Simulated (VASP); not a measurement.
# YOsS3 (Pm-3m) in VASP: single point with PBE

Aim: the single point of YOsS3 with PBE.

All numbers are computed with VASP 6.6.1; they aren't measurements. Logs are shortened: lines on timing, memory, paths and dates and some standing lists are left out, and cuts for length are marked.

**1. The crystal as given**

Symmetry: Pm-3m, No. 221, cubic system. The conventional cell has a = 4.649 Å, b = 4.649 Å, c = 4.649 Å, α = 90.00°, β = 90.00°, γ = 90.00°. Y (site symmetry m-3m) is surrounded by 12 S at 3.29 Å. Os (site symmetry m-3m) is surrounded by 6 S at 2.32 Å. S (site symmetry 4/mmm) is surrounded by 2 Os at 2.32 Å.

The cell was built by a generator and needn't be a form met in nature.

**2. Single point, PBE**

INCAR reads:

```
PREC = Accurate
ENCUT = 520
EDIFF = 1E-6
ISMEAR = 0
SIGMA = 0.08
LREAL = F
LASPH = T
NELM = 80
ALGO = Normal
ISIF = 2
LWAVE = F
LCHARG = T
GGA = PE
LELF = T
LVHAR = T
NBANDS = 26
```

KPOINTS reads:

```
regular mesh
0
Gamma
  6 6 6
```

POSCAR reads:

```
YOsS3
1.0
    0.0000000000     -4.6487284700      0.0000000000
    0.0000000000      0.0000000000      4.6487284700
   -4.6487284700      0.0000000000      0.0000000000
Y Os S
1 1 3
Direct
    0.0000000000      0.0000000000      0.0000000000
    0.5000000000      0.5000000000      0.5000000000
    0.5000000000      0.5000000000      0.0000000000
    0.5000000000      0.0000000000      0.5000000000
    0.0000000000      0.5000000000      0.5000000000
```

Potentials or basis: VASP PAW PBE potentials, release 64 (Y_sv, Os, S).

Started as:

```
$ cat potpaw_PBE.64/Y_sv/POTCAR potpaw_PBE.64/Os/POTCAR potpaw_PBE.64/S/POTCAR > POTCAR
$ mpirun -np 1 vasp_std > vasp.out
```

OUTCAR:

```text
PREC = Accurate
   ENCUT = 520
   EDIFF = 1E-6
   ISMEAR = 0
   LREAL = F
   LASPH = T
   NELM = 80
   ISIF = 2
   GGA = PE

 ion  position               nearest neighbor table
   1  0.000  0.000  0.000-   3 3.29   4 3.29   5 3.29   4 3.29   5 3.29   3 3.29   5 3.29   5 3.29
                             3 3.29   4 3.29   4 3.29   3 3.29
   2  0.500  0.500  0.500-   3 2.32   4 2.32   5 2.32   3 2.32   4 2.32   5 2.32
   3  0.500  0.500  0.000-   2 2.32   2 2.32   1 3.29   1 3.29   1 3.29   1 3.29
   4  0.500  0.000  0.500-   2 2.32   2 2.32   1 3.29   1 3.29   1 3.29   1 3.29
   5  0.000  0.500  0.500-   2 2.32   2 2.32   1 3.29   1 3.29   1 3.29   1 3.29

  LATTYP: Found a simple cubic cell.
 ALAT       =     4.6487284700

  Lattice vectors:

 A1 = (   0.0000000000,  -4.6487284700,   0.0000000000)
 A2 = (   0.0000000000,   0.0000000000,   4.6487284700)
 A3 = (  -4.6487284700,   0.0000000000,   0.0000000000)

Analysis of symmetry for initial positions (statically):
=====================================================================
 Subroutine PRICEL returns:
 Original cell was already a primitive cell.

 Routine SETGRP: Setting up the symmetry group for a
 simple cubic supercell.

 Subroutine GETGRP returns: Found 48 space group operations
 (whereof 48 operations were pure point group operations)
 out of a pool of 48 trial point group operations.

The static configuration has the point symmetry O_h .

Analysis of symmetry for dynamics (positions and initial velocities):
=====================================================================
 Subroutine PRICEL returns:
 Original cell was already a primitive cell.

 Routine SETGRP: Setting up the symmetry group for a
 simple cubic supercell.

 Subroutine GETGRP returns: Found 48 space group operations
 (whereof 48 operations were pure point group operations)
 out of a pool of 48 trial point group operations.

The dynamic configuration has the point symmetry O_h .

 Subroutine INISYM returns: Found 48 space group operations
 (whereof 48 operations are pure point group operations),
 and found     1 'primitive' translations

----------------------------------------------------------------------------------------

                                     Primitive cell

  volume of cell :     100.4622

  direct lattice vectors                    reciprocal lattice vectors
     0.000000000 -4.648728470  0.000000000     0.000000000 -0.215112585  0.000000000
     0.000000000  0.000000000  4.648728470     0.000000000  0.000000000  0.215112585
    -4.648728470  0.000000000  0.000000000    -0.215112585  0.000000000  0.000000000

  length of vectors
     4.648728470  4.648728470  4.648728470     0.215112585  0.215112585  0.215112585

  position of ions in fractional coordinates (direct lattice)
     0.000000000  0.000000000  0.000000000
     0.500000000  0.500000000  0.500000000
     0.500000000  0.500000000  0.000000000
     0.500000000  0.000000000  0.500000000
     0.000000000  0.500000000  0.500000000

  ion indices of the primitive-cell ions
   primitive index   ion index
                 1           1
                 2           2
                 3           3
                 4           4
                 5           5

----------------------------------------------------------------------------------------

 KPOINTS: regular mesh

Automatic generation of k-mesh.
 Grid dimensions read from file:
 generate k-points for:    6    6    6

 Generating k-lattice:

  Cartesian coordinates                     Fractional coordinates (reciprocal lattice)
     0.000000000 -0.035852098  0.000000000     0.166666667  0.000000000  0.000000000
     0.000000000  0.000000000  0.035852098     0.000000000  0.166666667  0.000000000
    -0.035852098  0.000000000  0.000000000     0.000000000  0.000000000  0.166666667

  Length of vectors
     0.035852098  0.035852098  0.035852098

  Shift w.r.t. Gamma in fractional coordinates (k-lattice)
     0.000000000  0.000000000  0.000000000

 Subroutine IBZKPT returns following result:
 ===========================================

 Found     20 irreducible k-points:

 Following reciprocal coordinates:
            Coordinates               Weight
  0.000000  0.000000  0.000000      1.000000
  0.166667  0.000000  0.000000      6.000000
  0.333333  0.000000  0.000000      6.000000
  0.500000  0.000000  0.000000      3.000000
  0.166667  0.166667  0.000000     12.000000
  0.333333  0.166667  0.000000     24.000000
[... 12 lines left out ...]
  0.500000  0.500000  0.333333      6.000000
  0.500000  0.500000  0.500000      1.000000
   k-points           NKPTS =     20   k-points in BZ     NKDIM =     20   number of bands    NBANDS=     26
   number of dos      NEDOS =    301   number of ions     NIONS =      5
   total plane-waves  NPLWV =  46656
   dimension x,y,z NGX =    36 NGY =   36 NGZ =   36
   dimension x,y,z NGXF=    72 NGYF=   72 NGZF=   72
   ions per type =               1   1   3
   NGX,Y,Z   is equivalent  to a cutoff of  12.87, 12.87, 12.87 a.u.
   NGXF,Y,Z  is equivalent  to a cutoff of  25.75, 25.75, 25.75 a.u.
 SYSTEM =  unknown system
   PREC   = accura    normal or accurate (medium, high low for compatibility)
   ISTART =      0    job   : 0-new  1-cont  2-samecut
   ICHARG =      2    charge: 1-file 2-atom 10-const
   ISPIN  =      1    spin polarized calculation?
   LNONCOLLINEAR =      F non collinear calculations
   LSORBIT =      F    spin-orbit coupling
   LASPH  =      T    aspherical Exc in radial PAW
   ENCUT  =  520.0 eV  38.22 Ry    6.18 a.u.   8.64  8.64  8.64*2*pi/ulx,y,z
   NELM   =     80;   NELMIN=  2; NELMDL= -5     # of ELM steps
   EDIFF  = 0.1E-05   stopping-criterion for ELM
   LREAL  =      F    real-space projection
   EDIFFG = 0.1E-04   stopping-criterion for IOM
   NSW    =      0    number of steps for IOM
   IBRION =     -1    ionic relax: 0-MD 1-quasi-New 2-CG
   NFREE  =      0    steps in history (QN), initial steepest desc. (CG)
   ISIF   =      2    stress and relaxation
   ISYM   =      2    0-nonsym 1-usesym 2-fastsym
   POTIM  = 0.5000    time-step for ionic-motion
   TEBEG  =    0.0;   TEEND  =   0.0 temperature during run
   PSTRESS=    0.0 pullay stress
   NELECT =      37.0000    total number of electrons
   NUPDOWN=      -1.0000    fix difference up-down
   EMIN   =  10.00;   EMAX   =-10.00  energy-range for DOS
   EFERMI =   0.00;   METHOD = LEGACY
   ISMEAR =     0;   SIGMA  =   0.08  broadening in eV -4-tet -1-fermi 0-gaus
   EFERMI_NEDOS =   21; number of points for ismear=-14 and -15
   IALGO  =     38    algorithm
   IMIX   =      4    mixing-type and parameters
     AMIX     =   0.40;   BMIX     =  1.00
     AMIX_MAG =   1.60;   BMIX_MAG =  1.00
  volume/ion in A,a.u.               =      20.09       135.59
  Fermi-wavevector in a.u.,A,eV,Ry     =   1.173477  2.217550 18.735877  1.377048
  Thomas-Fermi vector in A             =   2.309889
   LORBIT       =      0    0 simple, 1 ext, 2 COOP (PROOUT), +10 PAW based schemes
   GGA     = PE    functional components
   LHFCALC =     F    Hartree Fock is set to
   AEXX    =    0.0000 exact exchange contribution
   IVDW    =     0    specifies the selected vdW correction
   LEPSILON=     F    determine dielectric tensor
   LRPA    =     F    only Hartree local field effects (RPA)
 non-spin polarized calculation
 Gauss-broadening in eV      SIGMA  =   0.08
  energy-cutoff  :      520.00
  volume of cell :      100.46
 maximum number of plane-waves:      2730
 NGX is ok and might be reduce to    36
   NGX = 17   NGY = 17   NGZ = 17

 number of electron      36.9999996 magnetization

 Free energy of the ion-electron system (eV)
  ---------------------------------------------------
  ext. energy  EPLUGINS =         0.00000000
  ---------------------------------------------------
  free energy    TOTEN  =       -31.69495066 eV

  energy without entropy =      -31.67773967  energy(sigma->0) =      -31.68634517

 E-fermi :   5.9505     XC(G=0): -10.4622

 val. band max:        5.9437462986   @ k =   0.5000   0.1667   0.1667
 cond. band min:       5.9530722625   @ k =   0.5000   0.3333   0.3333
 fundamental gap:      0.0093259639
 Fermi energy:         5.9504654902

 k-point     1 :       0.0000    0.0000    0.0000
  band No.  band energies     occupation
      1     -38.5018      2.00000
      2     -18.3551      2.00000
      3     -18.3551      2.00000
      4     -18.3551      2.00000
      5      -8.9671      2.00000
      6      -7.0801      2.00000
[... 18 lines left out ...]
     25       7.5116      0.00000
     26       7.5116      0.00000

 k-point     2 :       0.1667    0.0000    0.0000
  band No.  band energies     occupation
      1     -38.5017      2.00000
      2     -18.3610      2.00000
      3     -18.3546      2.00000
      4     -18.3546      2.00000
      5      -8.8359      2.00000
      6      -7.0785      2.00000
[... 18 lines left out ...]
     25       7.4856      0.00000
     26       7.8452      0.00000

 k-point     3 :       0.3333    0.0000    0.0000
  band No.  band energies     occupation
      1     -38.5014      2.00000
      2     -18.3727      2.00000
      3     -18.3536      2.00000
      4     -18.3536      2.00000
      5      -8.5303      2.00000
      6      -7.1077      2.00000
[... 18 lines left out ...]
     25       8.6180      0.00000
     26       8.7190      0.00000

 k-point     4 :       0.5000    0.0000    0.0000
  band No.  band energies     occupation
      1     -38.5013      2.00000
      2     -18.3785      2.00000
      3     -18.3531      2.00000
      4     -18.3531      2.00000
      5      -8.3426      2.00000
      6      -7.1516      2.00000
[... 18 lines left out ...]
     25       9.1246      0.00000
     26       9.1246      0.00000
[... 380 lines left out ...]
      1     -38.5006      2.00000
      2     -18.3718      2.00000
      3     -18.3663      2.00000
      4     -18.3656      2.00000
      5      -7.4280      2.00000
      6      -6.9998      2.00000
[... 18 lines left out ...]
     25       8.8565      0.00000
     26      10.1717      0.00000

 k-point    19 :       0.5000    0.5000    0.3333
  band No.  band energies     occupation
      1     -38.5005      2.00000
      2     -18.3707      2.00000
      3     -18.3707      2.00000
      4     -18.3651      2.00000
      5      -7.2237      2.00000
      6      -6.9869      2.00000
[... 18 lines left out ...]
     25       8.2327      0.00000
     26      10.4347      0.00000

 k-point    20 :       0.5000    0.5000    0.5000
  band No.  band energies     occupation
      1     -38.5003      2.00000
      2     -18.3698      2.00000
      3     -18.3698      2.00000
      4     -18.3698      2.00000
      5      -6.9830      2.00000
      6      -6.9830      2.00000
[... 18 lines left out ...]
     25       8.0449      0.00000
     26      12.8036      0.00000

------------------------ aborting loop because EDIFF is reached ----------------------------------------

  FORCE on cell =-STRESS in cart. coord.  units (eV):
  Direction    XX          YY          ZZ          XY          YZ          ZX
  --------------------------------------------------------------------------------------
  -------------------------------------------------------------------------------------
  Total        0.1964366      0.1964366      0.1964366      0.0000000     -0.0000000      0.0000000
  in kB        3.1327834      3.1327834      3.1327834      0.0000000     -0.0000000      0.0000000
  external PRESSURE =       3.1327834 kB  Pullay stress =       0.0000000 kB

 VOLUME and BASIS-vectors are now :
 -----------------------------------------------------------------------------
  energy-cutoff  :      520.00
  volume of cell :      100.46
      direct lattice vectors                 reciprocal lattice vectors
     0.000000000 -4.648728470  0.000000000     0.000000000 -0.215112585  0.000000000
     0.000000000  0.000000000  4.648728470     0.000000000  0.000000000  0.215112585
    -4.648728470  0.000000000  0.000000000    -0.215112585  0.000000000  0.000000000

 POSITION                                       TOTAL-FORCE (eV/Angst)
 -----------------------------------------------------------------------------------
      0.00000      0.00000      0.00000         0.000000      0.000000      0.000000
     -2.32436     -2.32436      2.32436         0.000000      0.000000      0.000000
      0.00000     -2.32436      2.32436         0.000000      0.000000      0.000000
     -2.32436     -2.32436      0.00000         0.000000      0.000000      0.000000
     -2.32436      0.00000      2.32436         0.000000      0.000000      0.000000
 -----------------------------------------------------------------------------------
    total drift:                               -0.000000     -0.000000      0.000000

  FREE ENERGIE OF THE ION-ELECTRON SYSTEM (eV)
  ---------------------------------------------------
  free  energy   TOTEN  =       -31.6949506626 eV

  energy  without entropy=      -31.6777396720  energy(sigma->0) =      -31.68634517
```

Run time: 29 s. Hardware: 1 thread of Intel Xeon 6975P-C (Granite Rapids), shared host; peak memory 0.24 GiB.

Results:

```yaml
Free_energy: -31.6950 eV
Pressure: 0.3 GPa
Band_gap_on_the_k_mesh: none (metal or under the smearing width)
```

The run has no spin-orbit coupling, so splittings on Os are missing.
